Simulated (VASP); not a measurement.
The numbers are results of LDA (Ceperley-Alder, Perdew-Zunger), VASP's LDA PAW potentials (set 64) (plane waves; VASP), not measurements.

VASP ran on this input.

INCAR:
```
ALGO=Normal
EDIFF=1E-6
EDIFFG=-0.02
ENCUT=400
IBRION=2
ISIF=3
ISMEAR=1
LASPH=.TRUE.
LCHARG=.FALSE.
LMAXMIX=4
LREAL=.FALSE.
LWAVE=.FALSE.
NELM=100
NSW=60
PREC=Accurate
SIGMA=0.1
SYSTEM=SrGa4
```

**POSCAR**
```
SrGa4
1
   -2.1767319916     2.1767319916     5.2055237061
    2.1767319916    -2.1767319916     5.2055237061
    2.1767319916     2.1767319916    -5.2055237061
Sr Ga
1 4
Direct
  0.0000000000   0.0000000000   0.0000000000
  0.3820049351   0.3820049351   0.0000000000
  0.6179950649   0.6179950649   1.0000000000
  0.7500000000   0.2500000000   0.5000000000
  0.2500000000   0.7500000000   0.5000000000
```

### KPOINTS
```
Automatic mesh
0
Gamma
9 9 9
0 0 0
```

POTCAR, in this order: Sr_sv Ga_d (LDA.64 set). Program: vasp_std.

The run wrote:

### OSZICAR
```
       N       E                     dE             d eps       ncg     rms          rms(c)
DAV:   1     0.495145152215E+03    0.49515E+03   -0.26103E+04  5618   0.255E+03
DAV:   2     0.479723402656E+02   -0.44717E+03   -0.43480E+03  5680   0.552E+02
DAV:   3    -0.153698022329E+02   -0.63342E+02   -0.61752E+02  6129   0.168E+02
DAV:   4    -0.188661175260E+02   -0.34963E+01   -0.34397E+01  8116   0.377E+01
DAV:   5    -0.189836938628E+02   -0.11758E+00   -0.11709E+00  8645   0.583E+00    0.176E+01
DAV:   6    -0.187389447661E+02    0.24475E+00   -0.42111E-01  7461   0.101E+01    0.101E+01
DAV:   7    -0.186724091083E+02    0.66536E-01   -0.35948E-01  8236   0.959E+00    0.794E-01
DAV:   8    -0.186669732238E+02    0.54359E-02   -0.57114E-02  6901   0.841E+00    0.393E-01
DAV:   9    -0.186667718846E+02    0.20134E-03   -0.12853E-02  7142   0.144E+00    0.137E-01
DAV:  10    -0.186668547039E+02   -0.82819E-04   -0.24452E-03  7875   0.560E-01    0.488E-02
DAV:  11    -0.186669416503E+02   -0.86946E-04   -0.12023E-03  6928   0.407E-01    0.330E-02
DAV:  12    -0.186669220909E+02    0.19559E-04   -0.76173E-05  7267   0.399E-01    0.116E-02
DAV:  13    -0.186669210794E+02    0.10115E-05   -0.22942E-05  7340   0.161E-01    0.300E-03
DAV:  14    -0.186669221144E+02   -0.10350E-05   -0.13502E-05  6262   0.103E-01    0.294E-03
DAV:  15    -0.186669222950E+02   -0.18065E-06   -0.32582E-06  5277   0.339E-02
   1 F= -.18666922E+02 E0= -.18666470E+02  d E =-.186669E+02
       N       E                     dE             d eps       ncg     rms          rms(c)
DAV:   1    -0.186674842947E+02   -0.56218E-03   -0.19037E-02  6979   0.938E-01    0.141E-01
DAV:   2    -0.186671887733E+02    0.29552E-03   -0.12027E-03  6829   0.586E-01    0.794E-02
DAV:   3    -0.186670481123E+02    0.14066E-03   -0.43813E-04  6475   0.624E-01    0.215E-02
DAV:   4    -0.186670444553E+02    0.36571E-05   -0.11856E-04  6446   0.338E-01    0.125E-02
DAV:   5    -0.186670494678E+02   -0.50125E-05   -0.64364E-05  8329   0.567E-02    0.709E-03
DAV:   6    -0.186670490156E+02    0.45215E-06   -0.16871E-06  4402   0.351E-02
   2 F= -.18667049E+02 E0= -.18666527E+02  d E =-.126721E-03
```

**OUTCAR**
```
------------------------ aborting loop because EDIFF is reached ----------------------------------------
  FORCE on cell =-STRESS in cart. coord.  units (eV):
  Direction    XX          YY          ZZ          XY          YZ          ZX
  --------------------------------------------------------------------------------------
  Total       -0.0543948     -0.0543948      0.0511079      0.0000000     -0.0000000      0.0000000
  in kB       -0.8830065     -0.8830065      0.8296492      0.0000000     -0.0000000      0.0000000
  external PRESSURE =      -0.3121213 kB  Pullay stress =       0.0000000 kB
  volume of cell :       98.70
      direct lattice vectors                 reciprocal lattice vectors
    -2.176160166  2.176160166  5.210294987     0.000000000  0.229762500  0.095963856
     2.176160166 -2.176160166  5.210294987     0.229762500  0.000000000  0.095963856
     2.176160166  2.176160166 -5.210294987     0.229762500  0.229762500  0.000000000
  FREE ENERGIE OF THE ION-ELECTRON SYSTEM (eV)
  ---------------------------------------------------
  free  energy   TOTEN  =       -18.6670490156 eV

  energy  without entropy=      -18.6654836605  energy(sigma->0) =      -18.66652723

 reached required accuracy - stopping structural energy minimisation
```
(Selected blocks of OUTCAR.)

**CONTCAR**
```
SrGa4
   1.00000000000000
    -2.1761601660144194    2.1761601660144194    5.2102949866300827
     2.1761601660144194   -2.1761601660144194    5.2102949866300827
     2.1761601660144194    2.1761601660144194   -5.2102949866300827
  Sr              Ga
     1     4
Direct
     1.0000000000000000    1.0000000000000000    1.0000000000000000
     0.3821100409668170    0.3821100409668170    0.0000000000000000
     0.6178899590331830    0.6178899590331830    0.0000000000000000
     0.7500000000000000    0.2500000000000000    0.5000000000000000
     0.2500000000000000    0.7500000000000000    0.5000000000000000
```

OUTCAR:
```
 val. band max:        5.3926078964   @ k =  -0.1111  -0.1111   0.1111

 cond. band min:       5.4085492338   @ k =  -0.4444  -0.4444   0.4444


 Fermi energy:         5.3987540073

 k-point     1 :       0.0000    0.0000    0.0000
  band No.  band energies     occupation
      1     -29.9175      2.00000
      2     -12.1722      2.00000
      3     -12.0535      2.00000
      4     -12.0535      2.00000
      5      -9.9483      2.00000
      6      -9.9330      2.00000
      7      -9.9011      2.00000
      8      -9.9011      2.00000
      9      -9.8372      2.00000
     10      -9.8282      2.00000
     11      -9.7355      2.00000
     12      -9.7355      2.00000
     13      -9.7208      2.00000
     14      -9.6133      2.00000
     15      -9.5992      2.00000
     16      -9.5194      2.00000
     17      -9.5178      2.00000
     18      -9.5135      2.00000
     19      -9.5135      2.00000
     20      -9.4995      2.00000
     21      -9.4553      2.00000
     22      -9.4511      2.00000
     23      -9.4487      2.00000
     24      -9.4487      2.00000
     25      -5.5419      2.00000
     26       0.0769      2.00000
     27       0.4490      2.00000
     28       2.6037      2.00000
     29       2.8317      2.00000
     30       2.8317      2.00000
     31       5.2028      2.01816
     32       5.9986     -0.00000
     33       5.9986     -0.00000
     34       6.7461     -0.00000
     35       8.7806      0.00000
     36       9.2188      0.00000
     37      10.3920      0.00000

 k-point     2 :       0.1111   -0.0000    0.0000
  band No.  band energies     occupation
      1     -29.9169      2.00000
      2     -12.1710      2.00000
      3     -12.0709      2.00000
      4     -12.0528      2.00000
      5      -9.9512      2.00000
      6      -9.9257      2.00000
      7      -9.8962      2.00000
      8      -9.8920      2.00000
      9      -9.8416      2.00000
     10      -9.8352      2.00000
     11      -9.7580      2.00000
...
```

The structure comes from a measured SrGa4 entry (I4/mmm) of the Crystallography Open Database, whose conditions weren't checked. This run relaxes it. Symmetry was kept, so distortions that lower it aren't found. The start is the result of an earlier pass.
